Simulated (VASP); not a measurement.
Given:

```
Ni
1.0
    0.00000     1.72881     1.72881
    1.72881     0.00000     1.72881
    1.72881     1.72881     0.00000
Ni
1
Direct
  0.00000   0.00000   0.00000
```
Starting moments (μB, in the order of the record's atoms Ni): 0.6.

Level of theory: PBEsol GGA, VASP's PBE PAW potentials (set 64) (plane waves; VASP 6.6.1). Numerical set-up: 480 eV cut-off, 22×22×22 Γ-centred mesh, first-order Methfessel-Paxton smearing of 0.10 eV, potentials Ni.

Stress in GPa, positive for a compressed cell; the cube axes lie along x, y and z, and the ions stay on their sites.

| strain | σxx | σyy | σzz |
|---|---|---|---|
| none | 1.06 | 1.06 | 1.06 |
| εxx = +0.5 %, εyy = +0.5 % | -1.43 | -1.43 | -0.76 |
| εxx = -0.5 %, εyy = -0.5 % | 3.70 | 3.70 | 2.98 |
| εxx = +1.0 %, εyy = +1.0 % | -3.79 | -3.79 | -2.50 |
| εxx = -1.0 %, εyy = -1.0 % | 6.49 | 6.49 | 4.99 |
| εxx = +1.5 %, εyy = +1.5 % | -6.01 | -6.01 | -4.16 |
| εxx = -1.5 %, εyy = -1.5 % | 9.42 | 9.42 | 7.10 |
| εxx = +2.0 %, εyy = +2.0 % | -8.11 | -8.11 | -5.74 |
| εxx = -2.0 %, εyy = -2.0 % | 12.51 | 12.51 | 9.32 |

Fit C11 and C12 to these rows, and predict the stress for εxx = +3.0 %, εyy = +3.0 %.

Least squares on Δσ_i = −C11 ε_i − C12 (ε_j + ε_k) over all components shown gives C11 = 327 GPa and C12 = 188 GPa, and so σxx, σyy, σzz = -14.39, -14.39, -10.21 GPa. The run gave -11.94, -11.94, -8.69 GPa; the difference holds the non-linear terms and numerical noise.

Left out are shears, moved atoms, failed runs and, from the fit, strains over 2.5 %.

The compound is Ni in the fcc structure. The spin order is the one that the start imposed; others were not tried in this run.
